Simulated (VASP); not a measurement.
# ZrBPt: density of states with PBEsol

The system is ZrBPt.

```
CELL_PARAMETERS angstrom
6.14648 0.03941 0.00916
0.02331 3.62815 0.05980
0.01047 0.11555 7.05986
ATOMIC_POSITIONS crystal
Pt 0.15082 0.25004 0.05663
Pt 0.37308 0.78132 0.54981
Pt 0.66539 0.26370 0.42438
Pt 0.86783 0.75895 0.94406
Zr 0.03130 0.22511 0.68294
Zr 0.46655 0.72228 0.16627
Zr 0.54124 0.28963 0.82476
Zr 0.98104 0.70227 0.33860
B 0.27774 0.24830 0.36574
B 0.23619 0.73723 0.86718
B 0.78310 0.26627 0.13669
B 0.76196 0.69646 0.62628
```

The cell was built by a generator and needn't be a form met in nature.

* Program: VASP 6.6.1
* Task: density of states
* Functional: PBEsol
* Potentials or basis: VASP PAW PBE potentials, release 64 (Pt, Zr_sv, B)
* Cutoff: 520 eV
* k mesh: 3 × 5 × 3, shifted
* Occupations: fermi-dirac, width 0.0104 eV
* Spin: no spin polarisation
* Dipole correction: no
* k mesh for the DOS: 5 × 8 × 5
* Occupations for the DOS: tetrahedron
* Further INCAR settings: ALGO = Normal; EDIFF = 1e-07

- Valence electrons inside the program's atomic spheres: Pt 9.79, 9.67, 9.76; Zr 9.97, 9.94, 9.90, 9.99; B 1.72, 1.73, 1.74

Levels at points of the mesh, in eV from the Fermi level:
| k point | band 46 | band 47 | band 48 | band 49 | band 50 | band 51 | band 52 | band 53 | band 54 | band 55 |
| --- | --- | --- | --- | --- | --- | --- | --- | --- | --- | --- |
| (0.00, 0.00, 0.00) | -1.01 | -0.69 | -0.60 | -0.21 | 0.12 | 0.41 | 0.47 | 1.70 | 1.77 | 1.98 |
| (0.00, 0.50, 0.00) | -1.80 | -1.59 | -1.49 | -1.19 | -0.89 | -0.05 | 0.42 | 1.68 | 1.81 | 2.15 |

States per cell in windows of 1 eV (zero at the Fermi level; states under -8 eV left out):
```tsv
from (eV)	total	Pt2_d	Pt4_d	Pt3_d	Pt1_d	Zr7_d	Zr6_d
-8.0	0.05	0.00	0.01	0.00	0.01	0.00	0.00
-7.0	8.21	0.68	1.08	0.98	1.17	0.09	0.12
-6.0	11.47	1.76	1.79	2.24	1.95	0.11	0.14
-5.0	9.11	1.67	1.50	1.41	1.32	0.15	0.16
-4.0	10.26	1.75	1.62	1.44	1.56	0.20	0.20
-3.0	7.29	0.96	0.86	0.76	0.84	0.22	0.22
-2.0	7.21	0.50	0.44	0.47	0.45	0.37	0.38
-1.0	6.28	0.40	0.36	0.35	0.33	0.48	0.43
0.0	4.27	0.27	0.25	0.28	0.26	0.40	0.37
1.0	5.59	0.33	0.34	0.34	0.33	0.62	0.58
2.0	4.97	0.19	0.22	0.20	0.21	0.64	0.63
3.0	5.26	0.15	0.16	0.15	0.16	0.76	0.77
4.0	0.00	0.00	0.00	0.00	0.00	0.00	0.00
5.0	0.00	0.00	0.00	0.00	0.00	0.00	0.00
```

Wall time 14 min on 1 thread of Intel(R) Xeon(R) 6975P-C (Granite Rapids), on a shared host, peak memory 0.77 GiB.

 The run has no spin-orbit coupling, so splittings on Pt are missing.
